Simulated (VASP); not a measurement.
# SnCl2 (R3m) in VASP: further runs

The runs below take SnCl2 through single point, with PBE.

Everything below comes from runs of VASP 6.6.1. Logs are shortened: lines on timing, memory, paths and dates and some standing lists are left out, and cuts for length are marked.

## (1) The cell of the first run

Symmetry: R3m, No. 160, trigonal system. Conventional cell: a = 4.008 Å, b = 4.008 Å, c = 18.732 Å, α = 90.00°, β = 90.00°, γ = 120.00°. Sn (site symmetry 3m) has 6 Cl at 2.87 Å within 3.8 Å. Cl (site symmetry 3m) has 3 Sn at 2.87 Å and 4 Cl at 3.40 to 3.66 Å within 3.8 Å. Within 3.8 Å of Cl (site symmetry 3m) lie 3 Sn at 2.87 Å and 4 Cl at 3.40 to 3.66 Å.

## (2) Single point, PBE

INCAR reads:

```
SYSTEM = SnCl2
PREC = Accurate
ENCUT = 500
EDIFF = 1E-6
ISMEAR = 0
SIGMA = 0.01
LREAL = .FALSE.
LASPH = .TRUE.
NELM = 120
ALGO = Normal
ISIF = 2
LWAVE = .FALSE.
LCHARG = .FALSE.
GGA = PE
NBANDS = 21
GGA_COMPAT = .FALSE.
```

KPOINTS reads:

```
Automatic mesh
0
G
  3 3 3
  0 0 0
```

POSCAR reads:

```
SnCl2
1.0
    2.0039345236      1.1569721366      6.2438452305
   -2.0039345236      1.1569721366      6.2438452305
    0.0000000000     -2.3139442733      6.2438452305
Sn Cl
1 2
Direct
    0.0000828249      0.0000828249      0.0000828249
    0.4241129274      0.4241129274      0.4241129274
    0.2424709143      0.2424709143      0.2424709143
```

Potentials or basis: VASP PAW PBE potentials, release 64 (Sn_d, Cl).

The run is started by

```bash
$ cat potpaw_PBE.64/Sn_d/POTCAR potpaw_PBE.64/Cl/POTCAR > POTCAR
$ mpirun -np 1 vasp_std > vasp.out
```

OUTCAR:

```text
SYSTEM = SnCl2
   PREC = Accurate
   ENCUT = 500
   EDIFF = 1E-6
   ISMEAR = 0
   LREAL = .FALSE.
   LASPH = .TRUE.
   NELM = 120
   ISIF = 2
   GGA = PE

 ion  position               nearest neighbor table
   1  0.000  0.000  0.000-   2 2.87   2 2.87   2 2.87   3 2.87   3 2.87   3 2.87
   2  0.424  0.424  0.424-   1 2.87   1 2.87   1 2.87
   3  0.242  0.242  0.242-   1 2.87   1 2.87   1 2.87

  LATTYP: Found a trigonal (rhomboedric) cell.
 ALAT       =     6.6588243228
 COS(alpha) =     0.8188651833

  Lattice vectors:

 A1 = (   2.0039345236,   1.1569721366,   6.2438452305)
 A2 = (  -2.0039345236,   1.1569721366,   6.2438452305)
 A3 = (   0.0000000000,  -2.3139442733,   6.2438452305)

Analysis of symmetry for initial positions (statically):
=====================================================================
 Subroutine PRICEL returns:
 Original cell was already a primitive cell.

 Routine SETGRP: Setting up the symmetry group for a
 trigonal (rhombohedral) supercell.

 Subroutine GETGRP returns: Found  6 space group operations
 (whereof  6 operations were pure point group operations)
 out of a pool of 12 trial point group operations.

The static configuration has the point symmetry C_3v.

Analysis of symmetry for dynamics (positions and initial velocities):
=====================================================================
 Subroutine PRICEL returns:
 Original cell was already a primitive cell.

 Routine SETGRP: Setting up the symmetry group for a
 trigonal (rhombohedral) supercell.

 Subroutine GETGRP returns: Found  6 space group operations
 (whereof  6 operations were pure point group operations)
 out of a pool of 12 trial point group operations.

The dynamic configuration has the point symmetry C_3v.

 Subroutine INISYM returns: Found  6 space group operations
 (whereof  6 operations are pure point group operations),
 and found     1 'primitive' translations

----------------------------------------------------------------------------------------

                                     Primitive cell

  volume of cell :      86.8580

  direct lattice vectors                    reciprocal lattice vectors
     2.003934524  1.156972137  6.243845230     0.249509150  0.144054175  0.053385906
    -2.003934524  1.156972137  6.243845230    -0.249509150  0.144054175  0.053385906
     0.000000000 -2.313944273  6.243845230     0.000000000 -0.288108350  0.053385906

[... 64 lines left out ...]
   ENCUT  =  500.0 eV  36.75 Ry    6.06 a.u.  12.14 12.14 12.14*2*pi/ulx,y,z
   NELM   =    120;   NELMIN=  2; NELMDL= -5     # of ELM steps
   EDIFF  = 0.1E-05   stopping-criterion for ELM
   LREAL  =      F    real-space projection
   EDIFFG = 0.1E-04   stopping-criterion for IOM
   NSW    =      0    number of steps for IOM
   IBRION =     -1    ionic relax: 0-MD 1-quasi-New 2-CG
   NFREE  =      0    steps in history (QN), initial steepest desc. (CG)
   ISIF   =      2    stress and relaxation
   ISYM   =      2    0-nonsym 1-usesym 2-fastsym
   POTIM  = 0.5000    time-step for ionic-motion
   TEBEG  =    0.0;   TEEND  =   0.0 temperature during run
   PSTRESS=    0.0 pullay stress
   NELECT =      28.0000    total number of electrons
   NUPDOWN=      -1.0000    fix difference up-down
   EMIN   =  10.00;   EMAX   =-10.00  energy-range for DOS
   EFERMI =   0.00;   METHOD = LEGACY
   ISMEAR =     0;   SIGMA  =   0.01  broadening in eV -4-tet -1-fermi 0-gaus
   EFERMI_NEDOS =   21; number of points for ismear=-14 and -15
   IALGO  =     38    algorithm
   IMIX   =      4    mixing-type and parameters
     AMIX     =   0.40;   BMIX     =  1.00
     AMIX_MAG =   1.60;   BMIX_MAG =  1.00
  volume/ion in A,a.u.               =      28.95       195.38
  Fermi-wavevector in a.u.,A,eV,Ry     =   1.122512  2.121240 17.143785  1.260033
  Thomas-Fermi vector in A             =   2.259172
   LORBIT       =      0    0 simple, 1 ext, 2 COOP (PROOUT), +10 PAW based schemes
   GGA     = PE    functional components
   LHFCALC =     F    Hartree Fock is set to
   AEXX    =    0.0000 exact exchange contribution
   IVDW    =     0    specifies the selected vdW correction
   LEPSILON=     F    determine dielectric tensor
   LRPA    =     F    only Hartree local field effects (RPA)
 non-spin polarized calculation
 Gauss-broadening in eV      SIGMA  =   0.01
  energy-cutoff  :      500.00
  volume of cell :       86.86
 maximum number of plane-waves:      2237
 NGX is ok and might be reduce to    50
   NGX = 25   NGY = 25   NGZ = 25

 number of electron      28.0000001 magnetization

 Free energy of the ion-electron system (eV)
  ---------------------------------------------------
  ext. energy  EPLUGINS =         0.00000000
  ---------------------------------------------------
  free energy    TOTEN  =       -10.09588733 eV

  energy without entropy =      -10.09588733  energy(sigma->0) =      -10.09588733

 E-fermi :   2.0171     XC(G=0):  -8.4055

 val. band max:        1.9454923359   @ k =  -0.3333   0.3333   0.0000
 cond. band min:       4.7370816527   @ k =  -0.3333   0.3333   0.0000
 fundamental gap:      2.7915893168
 Fermi energy:         2.0170820504

 k-point     1 :       0.0000    0.0000    0.0000
  band No.  band energies     occupation
      1     -18.6189      2.00000
      2     -18.6189      2.00000
      3     -18.5843      2.00000
      4     -18.5729      2.00000
      5     -18.5729      2.00000
      6     -12.4330      2.00000
[... 133 lines left out ...]
     20      11.1940      0.00000
     21      12.5451      0.00000

------------------------ aborting loop because EDIFF is reached ----------------------------------------

  FORCE on cell =-STRESS in cart. coord.  units (eV):
  Direction    XX          YY          ZZ          XY          YZ          ZX
  --------------------------------------------------------------------------------------
  -------------------------------------------------------------------------------------
  Total        1.0582784      1.0582784      0.7021514      0.0000000     -0.0000000      0.0000000
  in kB       19.5209393     19.5209393     12.9518425      0.0000000     -0.0000000      0.0000000
  external PRESSURE =      17.3312404 kB  Pullay stress =       0.0000000 kB

 VOLUME and BASIS-vectors are now :
 -----------------------------------------------------------------------------
  energy-cutoff  :      500.00
  volume of cell :       86.86
      direct lattice vectors                 reciprocal lattice vectors
     2.003934524  1.156972137  6.243845230     0.249509150  0.144054175  0.053385906
    -2.003934524  1.156972137  6.243845230    -0.249509150  0.144054175  0.053385906
     0.000000000 -2.313944273  6.243845230     0.000000000 -0.288108350  0.053385906

 POSITION                                       TOTAL-FORCE (eV/Angst)
 -----------------------------------------------------------------------------------
      0.00000     -0.00000      0.00155         0.000000      0.000000     -0.004670
      0.00000     -0.00000      7.94429         0.000000      0.000000     -0.011182
      0.00000     -0.00000      4.54185         0.000000     -0.000000      0.015851
 -----------------------------------------------------------------------------------
    total drift:                               -0.000000     -0.000000     -0.000067

  FREE ENERGIE OF THE ION-ELECTRON SYSTEM (eV)
  ---------------------------------------------------
  free  energy   TOTEN  =       -10.0958873252 eV

  energy  without entropy=      -10.0958873252  energy(sigma->0) =      -10.09588733
```

stdout:

```text
POSCAR found type information on POSCAR SnCl
 POSCAR found :  2 types and       3 ions
 scaLAPACK will be used
 LDA part: xc-table for (Slater+PW92), standard interpolation
 POSCAR, INCAR and KPOINTS ok, starting setup
 FFT: planning ... GRIDC
 FFT: planning ... GRID_SOFT
 FFT: planning ... GRID
 WAVECAR not read
 entering main loop
```

Wall time 42 s (1 thread of Intel Xeon 8481C, shared host); peak memory 0.33 GiB.

Results:

```yaml
Free_energy: -10.0959 eV
Pressure: 1.7 GPa
Largest_force: 0.016 eV/Å
Band_gap_on_the_k_mesh: 2.79 eV
```

Forces on the atoms (eV/Å):
```
Sn   0.000  0.000 -0.005
Cl   0.000  0.000 -0.011
Cl   0.000  0.000  0.016
```

Caveat: the k points lie up to 0.61 Å⁻¹ apart; spin-orbit coupling is left out, which moves the levels of the heavy elements.

## (3) Single point, PBE

INCAR reads:

```
SYSTEM = SnCl2
PREC = Accurate
ENCUT = 500
EDIFF = 1E-6
ISMEAR = -5
SIGMA = 0.1
LREAL = .False.
LASPH = .True.
NELM = 120
ALGO = Normal
ISIF = 2
LWAVE = .False.
LCHARG = .False.
GGA = PE
NBANDS = 21
GGA_COMPAT = .False.
```

KPOINTS reads:

```
Automatic mesh
0
Gamma
  6 6 6
  0 0 0
```

POSCAR is that of step 2.

Potentials or basis: VASP PAW PBE potentials, release 64 (Sn_d, Cl).

The run is started by

```bash
$ cat potpaw_PBE.64/Sn_d/POTCAR potpaw_PBE.64/Cl/POTCAR > POTCAR
$ mpirun -np 1 vasp_std > vasp.out
```

Run time: 4.4 min. Hardware: 1 thread of Intel Xeon (Emerald Rapids), shared host; peak memory 0.36 GiB.

It converged, with:

* Free energy: -10.1068 eV
* Pressure: 1.7 GPa
* Largest force: 0.024 eV/Å
* Band gap on the k mesh: 2.52 eV (least direct gap 2.78 eV)

Forces on the atoms (eV/Å):
```
Sn   0.000  0.000 -0.006
Cl   0.000  0.000  0.024
Cl   0.000  0.000 -0.018
```

Stress tensor (GPa, compression positive):
```
1.76 0.00 0.00
0.00 1.76 0.00
0.00 0.00 1.59
```

Levels at points of the mesh, in eV from the valence-band top:
| k point | band 12 | band 13 | band 14 | band 15 | band 16 | band 17 |
| --- | --- | --- | --- | --- | --- | --- |
| (0.00, 0.00, 0.00) | -1.55 | -1.33 | -1.14 | 3.48 | 4.55 | 4.55 |
| (0.50, 0.00, 0.00) | -1.87 | -1.33 | -0.46 | 2.52 | 4.53 | 4.78 |
| (0.50, 0.50, 0.00) | -1.61 | -1.58 | -0.23 | 2.79 | 4.50 | 4.53 |
| (0.50, 0.50, 0.50) | -1.40 | -1.40 | -0.17 | 2.96 | 4.50 | 4.50 |

Caveat: spin-orbit coupling is left out, which moves the levels of the heavy elements. A k mesh can miss the band edges.

## (4) Single point, PBE

INCAR reads:

```
SYSTEM = SnCl2
ALGO = Normal
EDIFF = 1E-6
ENCUT = 500
GGA = PE
GGA_COMPAT = .False.
ISIF = 2
ISMEAR = 1
LASPH = .True.
LCHARG = .False.
LREAL = .False.
LWAVE = .False.
NBANDS = 21
NELM = 120
PREC = Accurate
SIGMA = 0.2
```

KPOINTS reads:

```
k-points
0
Gamma
  6 6 6
  0 0 0
```

POSCAR is that of step 3.

Potentials or basis: VASP PAW PBE potentials, release 64 (Sn_d, Cl).

The run is started by

```bash
$ cat potpaw_PBE.64/Sn_d/POTCAR potpaw_PBE.64/Cl/POTCAR > POTCAR
$ mpirun -np 1 vasp_std > vasp.out
```

OUTCAR:

```text
SYSTEM = SnCl2
   EDIFF = 1E-6
   ENCUT = 500
   GGA = PE
   ISIF = 2
   ISMEAR = 1
   LASPH = .True.
   LREAL = .False.
   NELM = 120
   PREC = Accurate

 ion  position               nearest neighbor table
   1  0.000  0.000  0.000-   2 2.87   2 2.87   2 2.87   3 2.87   3 2.87   3 2.87
   2  0.424  0.424  0.424-   1 2.87   1 2.87   1 2.87
   3  0.242  0.242  0.242-   1 2.87   1 2.87   1 2.87

  LATTYP: Found a trigonal (rhomboedric) cell.
[... 772 lines left out ...]

  FORCE on cell =-STRESS in cart. coord.  units (eV):
  Direction    XX          YY          ZZ          XY          YZ          ZX
  --------------------------------------------------------------------------------------
  -------------------------------------------------------------------------------------
  Total        0.9513357      0.9513357      0.8407957     -0.0000000     -0.0000000     -0.0000000
  in kB       17.5482815     17.5482815     15.5092671     -0.0000000     -0.0000000     -0.0000000
  external PRESSURE =      16.8686100 kB  Pullay stress =       0.0000000 kB

 VOLUME and BASIS-vectors are now :
 -----------------------------------------------------------------------------
  energy-cutoff  :      500.00
  volume of cell :       86.86
      direct lattice vectors                 reciprocal lattice vectors
     2.003934524  1.156972137  6.243845230     0.249509150  0.144054175  0.053385906
    -2.003934524  1.156972137  6.243845230    -0.249509150  0.144054175  0.053385906
     0.000000000 -2.313944273  6.243845230     0.000000000 -0.288108350  0.053385906

 POSITION                                       TOTAL-FORCE (eV/Angst)
 -----------------------------------------------------------------------------------
      0.00000     -0.00000      0.00155         0.000000      0.000000     -0.008283
      0.00000     -0.00000      7.94429         0.000000     -0.000000      0.023514
      0.00000     -0.00000      4.54185         0.000000      0.000000     -0.015231
 -----------------------------------------------------------------------------------
    total drift:                               -0.000000     -0.000000     -0.000092

  FREE ENERGIE OF THE ION-ELECTRON SYSTEM (eV)
  ---------------------------------------------------
  free  energy   TOTEN  =       -10.1006485936 eV

  energy  without entropy=      -10.1115587872  energy(sigma->0) =      -10.10428532
```

OSZICAR:

```text
N       E                     dE             d eps       ncg     rms          rms(c)
DAV:   1     0.251886895434E+03    0.25189E+03   -0.12897E+04  1392   0.146E+03
DAV:   2     0.191304504003E+02   -0.23276E+03   -0.22166E+03  1571   0.399E+02
DAV:   3    -0.965658687132E+01   -0.28787E+02   -0.28456E+02  1592   0.124E+02
DAV:   4    -0.107185571042E+02   -0.10620E+01   -0.10595E+01  1612   0.270E+01
DAV:   5    -0.107584936095E+02   -0.39937E-01   -0.39933E-01  1877   0.514E+00    0.559E+00
DAV:   6    -0.101287045352E+02    0.62979E+00   -0.16153E+00  1850   0.749E+00    0.345E+00
DAV:   7    -0.100994371261E+02    0.29267E-01   -0.28647E-01  1748   0.251E+00    0.182E+00
DAV:   8    -0.101006864622E+02   -0.12493E-02   -0.41669E-02  1524   0.163E+00    0.202E-01
DAV:   9    -0.101000149739E+02    0.67149E-03   -0.72475E-03  1647   0.520E-01    0.150E-01
DAV:  10    -0.101004066281E+02   -0.39165E-03   -0.79538E-04  1544   0.144E-01    0.810E-02
DAV:  11    -0.101006405568E+02   -0.23393E-03   -0.28997E-04  1507   0.101E-01    0.244E-02
DAV:  12    -0.101006447029E+02   -0.41461E-05   -0.22773E-05  1864   0.321E-02    0.960E-03
DAV:  13    -0.101006487190E+02   -0.40161E-05   -0.74301E-06  1479   0.180E-02    0.461E-03
DAV:  14    -0.101006485936E+02    0.12543E-06   -0.92364E-07  1246   0.572E-03
   1 F= -.10100649E+02 E0= -.10104285E+02  d E =0.109102E-01
```

It took 2.4 min on 1 thread of Intel Xeon 8481C, shared host; peak memory 0.36 GiB.

Results:

* Free energy: -10.1006 eV
* Pressure: 1.7 GPa
* Largest force: 0.024 eV/Å
* Band gap on the k mesh: 2.52 eV (least direct gap 2.78 eV)

Forces in eV/Å, atoms in the order of the input:
```
Sn   0.000  0.000 -0.008
Cl   0.000  0.000  0.024
Cl   0.000  0.000 -0.015
```

Stress tensor (GPa, compression positive):
```
1.75 0.00 0.00
0.00 1.75 0.00
0.00 0.00 1.55
```

Levels at points of the mesh, in eV from the valence-band top:
```tsv
k point	band 11	band 12	band 13	band 14	band 15	band 16	band 17	band 18
(0.00, 0.00, 0.00)	-1.55	-1.55	-1.33	-1.14	3.48	4.55	4.55	8.20
(0.50, 0.00, 0.00)	-2.38	-1.87	-1.33	-0.46	2.52	4.53	4.78	8.57
(0.50, 0.50, 0.00)	-2.59	-1.60	-1.58	-0.23	2.79	4.50	4.53	7.89
(0.50, 0.50, 0.50)	-1.94	-1.40	-1.40	-0.17	2.96	4.50	4.50	7.81
```

Caveat: spin-orbit coupling is left out, which moves the levels of the heavy elements. A k mesh can miss the band edges.

## (5) Summary

| k mesh | smearing | gap on the mesh (eV) | pressure (GPa) | largest force (eV/Å) |
| --- | --- | --- | --- | --- |
| 3 × 3 × 3 | gaussian 0.01 eV | 2.79 | 1.7 | 0.02 |
| 6 × 6 × 6 | tetrahedron | 2.52 | 1.7 | 0.02 |
| 6 × 6 × 6 | methfessel-paxton 0.2 eV | 2.52 | 1.7 | 0.02 |

Alike in all rows: task single point; level PBE; potentials or basis VASP PAW PBE potentials, release 64 (Sn_d, Cl); no spin polarisation; cell as given; cutoff (eV) 500.

Caveats: some runs use coarse meshes; spin-orbit coupling is left out, which moves the levels of the heavy elements.

Absolute energies hang on the potentials; compare differences alone.
